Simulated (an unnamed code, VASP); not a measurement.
# ReOs (Os-Re stack, (100) layers): VASP beside the unnamed code, part 2 of 2

Aim: how closely do two programs agree when they are given the same cell, functional and k mesh? The cell is taken from a series of runs on this material, whose earlier steps may have relaxed, scaled, displaced or heated it; both programs get it as it stands.

VASP 6.6.1 and the unnamed code.

So far: The structure; VASP: zone-centre phonons, PBEsol.

## (3) the unnamed code: zone-centre phonons, PBEsol

Level of this step: the unnamed code beside VASP: Kohn-Sham DFT, plane waves, PBEsol (unnamed code).

The unnamed code runs on its PAW soft_1 files.

The same cell, functional, mesh and smearing now go to the unnamed code, which takes its cutoff from its data sets.

The input, input.yaml:

```yaml
crystal:
  lattice:
    - [2.8258898375, 0.0, 0.0]
    - [0.0, 2.8258898375, 0.0]
    - [0.0, 0.0, 27.6888403229]
  atoms:
    - { symbol: Os, position: [0.0, 0.0, 0.2076205383] }
    - { symbol: Re, position: [0.5, 0.5, 0.259875386] }
  periodic: [true, true, false]
kpoints:
  mp_grid: { grid: [6, 6, 1] }
hamiltonian:
  xc: pbesol
  pseudopotentials: { kind: paw, paw: { folder: soft_1 }, xc_functional: pbe }
scf:
  occupations: { method: methfessel_paxton, width: 0.2 }
output:
  eigenvalues: true
phonons:
  method: dfpt
  qmesh: [2, 2, 1]
  temperatures: { t_max: 1000, t_step: 50 }
  qpath:
    path: [[0.0, 0.0, 0.0], [0.0, 0.5, 0.0], [0.5, 0.5, 0.0], [0.0, 0.0, 0.0]]
    npoints: 10
```

The run is started by

```
$ dft run input.yaml --threads 4 --pin off --max-ram 20480MiB --backend cpu --events-out ev --progress --plain --runs-dir out
```

Numbers of over 12 decimals in the logs are rounded to 6 here.

The program printed:

```text
Engine: dft, aarch64-unknown-linux-gnu
Pseudopotentials: kind: paw
Pseudopotential: Os, paw, valence charge 16, recommended cutoff 420 eV (normal), soft_1/Os.paw
Pseudopotential: Re, paw, valence charge 15, recommended cutoff 420 eV (normal), soft_1/Re.paw
Functional definition: PBEsol
  exchange = pbesol_x
  correlation = pbesol_c
Crystal: 2 atoms, lattice volume = 221.113 Å³
Basis set: ecut = 420 eV, 4353 PW (Γ), exchange–correlation on 40×40×384 points (8 copies of the dense FFT grid, shifted against one another)
Bands: 20, of which v1, the nominal top of the filled ones, is band 16 counted from 1 (15 counted from 0)
Symmetry: 8 space group operations
k-points: 10 of 36
Non-local potential: Os, projectors of the file, l = 0: 3, l = 1: 2, l = 2: 2, l = 3: 1
Non-local potential: Re, projectors of the file, l = 0: 3, l = 1: 2, l = 2: 2, l = 3: 1
PAW form: soft (Blöchl's): semilocal exchange-correlation on the pseudo side does not see the compensation charge
PAW frozen core: Os, regenerated for the run's functional, and the local potential with it (the file was generated under x = pbe(κ = 0.804, μ = 0.219515), c = pbe(β = 0.066725))
PAW frozen core: Re, regenerated for the run's functional, and the local potential with it (the file was generated under x = pbe(κ = 0.804, μ = 0.219515), c = pbe(β = 0.066725))
PAW one-centre angular grid: Os, 590 points (default); XC on 64 Gauss nodes
PAW one-centre angular grid: Re, 590 points (default); XC on 64 Gauss nodes
Initial density: superposition of atomic densities (neutral atoms: chi_scale 0, normalization atom)
Initial wavefunctions: pseudopotential atomic-orbital guess
Functional: x = pbesol(κ = 0.804, μ = 0.123457), c = pbesol(β = 0.046)
SCF iter   1: F=—  HF=-21988.496108 eV  |F-HF|=—  |Δ(HF+E_count)|=         —  Δρ=2.96e-2  dr2=5.91e0  ethr=3.10e-3  ⟨swp⟩=12.3  Hψ=1724  notcnv=0
preconditioner: auto → LDOS  [metal: Δε(μ)=0.035 eV  Ē_g=6.219 eV  σ=0.200 eV  W_gap=0.15  n_scr=16 (ndim 8)  ℏωp=9.7 eV  f_vac=0.779  D(μ)=2.88/eV (n_scr^D=12)  β→1.0]
SCF iter   2: F=—  HF=-21988.665999 eV  |F-HF|=—  |Δ(HF+E_count)|=   1.70e-1  S|Δr|=    0.00e0  Δρ=3.62e-2  dr2=9.76e0  ethr=3.10e-3  ⟨swp⟩=5.3  Hψ=764  notcnv=0  defer=1
SCF iter   3: F=—  HF=-21987.029198 eV  |F-HF|=—  |Δ(HF+E_count)|=    1.64e0  S|Δr|=    0.00e0  Δρ=6.02e-3  dr2=1.75e-1  ethr=3.10e-3  ⟨swp⟩=4.3  Hψ=655  notcnv=0  defer=2
SCF iter   4: F=—  HF=-21987.027021 eV  |F-HF|=—  |Δ(HF+E_count)|=   2.18e-3  S|Δr|=    0.00e0  Δρ=2.63e-3  dr2=4.03e-2  ethr=5.63e-4  ⟨swp⟩=2.7  Hψ=360  notcnv=0  defer=2
SCF iter   5: F=—  HF=-21987.024534 eV  |F-HF|=—  |Δ(HF+E_count)|=   2.49e-3  S|Δr|=    0.00e0  Δρ=8.03e-4  dr2=6.31e-3  ethr=1.30e-4  ⟨swp⟩=2.1  Hψ=290  notcnv=0  defer=2
SCF iter   6: F=—  HF=-21987.024522 eV  |F-HF|=—  |Δ(HF+E_count)|=   1.21e-5  S|Δr|=    0.00e0  Δρ=2.86e-4  dr2=2.46e-4  ethr=2.04e-5  ⟨swp⟩=2.8  Hψ=351  notcnv=0  defer=2
SCF iter   7: F=—  HF=-21987.024614 eV  |F-HF|=—  |Δ(HF+E_count)|=   9.12e-5  S|Δr|=    0.00e0  Δρ=1.15e-4  dr2=6.05e-5  ethr=7.93e-7  ⟨swp⟩=4.0  Hψ=456  notcnv=0  defer=2
SCF iter   8: F=—  HF=-21987.024627 eV  |F-HF|=—  |Δ(HF+E_count)|=   1.30e-5  S|Δr|=    0.00e0  Δρ=3.90e-5  dr2=6.10e-6  ethr=1.95e-7  ⟨swp⟩=3.5  Hψ=388  notcnv=0  defer=2
SCF iter   9: F=—  HF=-21987.024624 eV  |F-HF|=—  |Δ(HF+E_count)|=   2.35e-6  S|Δr|=    0.00e0  Δρ=1.46e-5  dr2=9.19e-7  ethr=1.97e-8  ⟨swp⟩=3.8  Hψ=443  notcnv=0  defer=2
SCF iter  10: F=—  HF=-21987.024617 eV  |F-HF|=—  |Δ(HF+E_count)|=   7.56e-6  S|Δr|=    0.00e0  Δρ=4.15e-6  dr2=8.70e-8  ethr=2.96e-9  ⟨swp⟩=3.6  Hψ=386  notcnv=0  defer=2
SCF iter  11: F=—  HF=-21987.024617 eV  |F-HF|=—  |Δ(HF+E_count)|=   9.77e-8  S|Δr|=    0.00e0  Δρ=1.46e-6  dr2=8.93e-9  ethr=2.81e-10  ⟨swp⟩=3.4  Hψ=387  notcnv=0  defer=2
SCF iter  12: F=—  HF=-21987.024617 eV  |F-HF|=—  |Δ(HF+E_count)|=   1.24e-8  S|Δr|=    0.00e0  Δρ=3.92e-7  dr2=1.01e-9  ethr=2.88e-11  ⟨swp⟩=3.6  Hψ=431  notcnv=0  defer=2
SCF iter  13: F=—  HF=-21987.024617 eV  |F-HF|=—  |Δ(HF+E_count)|=   4.14e-9  S|Δr|=    0.00e0  Δρ=1.82e-7  dr2=1.12e-10  ethr=3.27e-12  ⟨swp⟩=3.6  Hψ=413  notcnv=0  defer=2
SCF iter  14: F=—  HF=-21987.024617 eV  |F-HF|=—  |Δ(HF+E_count)|=  9.68e-10  S|Δr|=    0.00e0  Δρ=3.94e-8  dr2=1.49e-11  ethr=1.00e-12  ⟨swp⟩=2.6  Hψ=269  notcnv=0  defer=2
SCF iter  15: F=-21987.024617 eV  HF=-21987.024617 eV  |F-HF|=1.82e-11  |Δ(HF+E_count)|=  1.60e-10  S|Δr|=    0.00e0  Δρ=2.22e-8  dr2=2.67e-12  ethr=1.00e-12  ⟨swp⟩=16.1  Hψ=1675  notcnv=0
SCF 1 converged in 15 iterations: F = -21987.024617 eV  dr2 = 2.67e-12
  greatest PAW one-centre occupation: 1.000 electrons in one spin orbital (limit 2), on the Os atom at site 0 (counted from 0), in its partial waves of l = 0
phonons: the bands overlap, so this run is a metal and interpolates without the dipole-dipole term. If the crystal is really an insulator or semiconductor, its LO-TO splitting is missing
NSCF: frozen V_eff on 10 k-points
NSCF: frozen V_eff on 16 k-points
DFPT response loops at q = (0, 0, 0) (fractional): preconditioner auto → none (partly filled bands, converged f_vac=0.778); β = 0.50; Broyden in place of MSR1
NSCF: frozen V_eff on 32 k-points
DFPT response loops at q = (0, -0.5, 0) (fractional): mixed as the last ones told, above
NSCF: frozen V_eff on 32 k-points
DFPT response loops at q = (-0.5, -0.5, 0) (fractional): mixed as the last ones told, above
SCF converged after 15 iterations
Stability not checked: this state was not tested for a lower state beside it, because cold or Methfessel-Paxton smearing, or corrected tetrahedra, fill the levels in a way that the test cannot read (fill_not_monotonic; see scf.lower_state_search)
Free energy (F): -21987.024617 eV
Harris-Foulkes:  -21987.024617 eV  (|F-HF|=1.82e-11)
Internal energy: -21987.011651 eV  (E = F + TS)
E sigma→0 (E₀):  -21987.021375 eV
Entropy (-TS):   -0.012966 eV (-6.483 meV/atom)
Fermi energy:    -5.077529 eV
--- Per-component energies (eV) ---
  E_band       = -1069.902380
  E_kinetic    = 1013.328297
  E_local      = -66615.910446  (includes V_loc(G=0)·N_el)
  E_nonlocal   = 286.520324
  E_hartree    = 32592.286673
  E_xc         = -583.098285
  E_vxc        = -531.070629  (∫ρ·V_xc dr)
  E_paw        = -17492.162712  (= ΣΔE_a)
  E_vpaw       = -407.343977  (= ΣTr[D̂ρ^β])
  E_aug_tail   = 0.000509  (compensation charges beyond the density's cutoff)
  E_ewald      = 28811.542665
  E_core_change = 0.481324  (= ΣΔE_core)
  E_smearing   = -0.012966  (= −TS)
  E_closure    = 0.000000  (closes the sum)
  Σ components = -21987.024617   (vs F -21987.024617, Δ=0.00e0)
--- Band table (eV; the first three rows and the last of 10) ---
  k-point 0: bands = [... 12 lower, -7.1677, -6.9425, -6.5157, -6.0608, -5.4662, -3.2397, -3.2397, -1.8420]
  k-point 1: bands = [... 12 lower, -7.3702, -7.0568, -6.9501, -5.4956, -5.3542, -3.7118, -2.4888, -2.2500]
  k-point 2: bands = [... 12 lower, -7.9310, -7.8526, -7.1437, -4.9292, -4.0419, -3.5273, -2.4826, -1.8593]
  k-point 9: bands = [... 12 lower, -5.3601, -5.3601, -4.2102, -3.3559, -2.8533, -1.3715, -0.8973, -0.8973]
--- Phonons (Γ-DFPT): 4 representative perturbations + reference (Σ response iterations 18) ---
  ASR residual: 1.564e-4 → 0.000e0 eV/Å²; symmetrization residual: 1.697e-5 eV/Å²
  ASR residual per site (eV/Å²): 1.56e-4 6.27e-5
  Γ frequencies (cm⁻¹): 0.00 0.00 0.00 172.73 222.66 222.66
--- Phonons (arbitrary-q DFPT): 3 irreducible q on the 2×2×1 mesh ---
  q = [0.0000, 0.0000, 0.0000] (star 1, of the zone-centre solve; hermiticity 1.98e-6, symmetrization 8.68e-13): -0.00 0.00 0.00 172.73 222.66 222.66
  q = [0.0000, -0.5000, 0.0000] (star 2, 6 solved perturbations on 16 of 36 k-point pairs; hermiticity 2.04e-6, symmetrization 6.61e-9): 87.32 88.99 138.20 140.14 229.46 229.62
  q = [-0.5000, -0.5000, 0.0000] (star 1, 4 solved perturbations in 52 linear systems a pass and spin channel, the states on 16 of 36 k-point pairs; hermiticity 1.14e-6, symmetrization 7.12e-9): 124.95 124.95 178.32 196.52 214.10 214.10
  sum rule: each row above includes the acoustic sum rule's correction from the zone centre's row sums; it moved no ω² by more than (0.47 cm⁻¹)²
  mesh force constants: q→R imaginary residual 2.50e-17; ASR residual 1.564e-4 → 0.000e0 eV/Å²; symmetrization residual 5.329e-15 eV/Å²
  interpolated dispersion: 31 rows × 6 modes
  density of states and harmonic sums: on the 22×22×1 q-mesh, interpolated from the force constants of a 2×2×1 supercell (no non-analytic term)
  largest difference from the sums on the solved wave vectors: F 1.86e-1 eV, S 2.50e-4 and C_V 6.41e-5 eV/K
  zero-point energy: 0.055853 eV/cell   skipped modes (ω ≤ 0): 3   left out of the sums: 1.03e-3 of the cell's modes: C_V's classical limit lies that fraction below 3 k_B per atom; for a crystal, a wire or a layer, F and S can be off by more, and a phonons.interpolated_qmesh denser along its periods is the remedy for the sampling
```

Elapsed: 38 s, on 4 threads of Arm Neoverse V1, shared host; peak memory 0.78 GiB.

The column dr2 measures how far the density is from self-consistency, as an energy; F and HF (Harris–Foulkes) agree once it is small.

## (4) Comparison

Known differences besides the potentials themselves: the unnamed code cuts the interaction across the vacuum, VASP repeats the sheet without a dipole correction; VASP's run holds the zone centre alone; the data sets hold 31 valence electrons in the unnamed code (on its PAW soft_1 files) and 15 in VASP; the cutoff is 420 eV in the unnamed code and 600 eV in VASP; the unnamed code makes its cores anew for this functional, VASP keeps those of its PBE data sets. Total energies have different zeros and are not compared.

Compared:

```csv
quantity,unnamed code,VASP,difference
optical mode 1 (cm⁻¹),172.7,177.1,-2.44 %
optical mode 2 to 3 (cm⁻¹),222.7,221.3,+0.63 %
```

Modes are paired by rising frequency, not by their patterns, so a pair may set unlike modes beside each other; they are those without the splitting of longitudinal modes. Where the cell holds vacuum, a pressure given here is an average over it and none of the material.

## (5) Results

```
r.m.s. difference of the optical zone-centre modes, each program's sorted by frequency (zone-centre phonons, PBEsol) : 2.7 cm⁻¹
difference in optical mode 1 (zone-centre phonons, PBEsol)                                                           : -2.4 %
```

In words: The r.m.s. difference of the optical zone-centre modes, each program's sorted by frequency is 2.7 cm⁻¹ (zone-centre phonons, PBEsol). The data sets hold unlike numbers of valence electrons (31 in the unnamed code and 15 in VASP), so part of the differences may come from the potentials. Among the rows given in per cent, the largest difference of the zone-centre phonons, PBEsol pair is in optical mode 1, -2.4 %. Such differences can come from data sets, numerical settings and the points named under the comparisons, not from the functional's error against experiment.

[Lines on the potential files, build, host, timing and source positions are cut from VASP's logs without a mark.]

[Logs are printed without paths, hosts, clocks, repeated set-up lines and the standing remarks that a program may print on its own settings, such as how far it seeks lower states.]

[Hosts, paths, dates, database ids (printed as entryN), source tags and the programs' standing remarks are cut or masked in the printed files.]

[VASP runs that did not converge can be left out without a line of their own.]
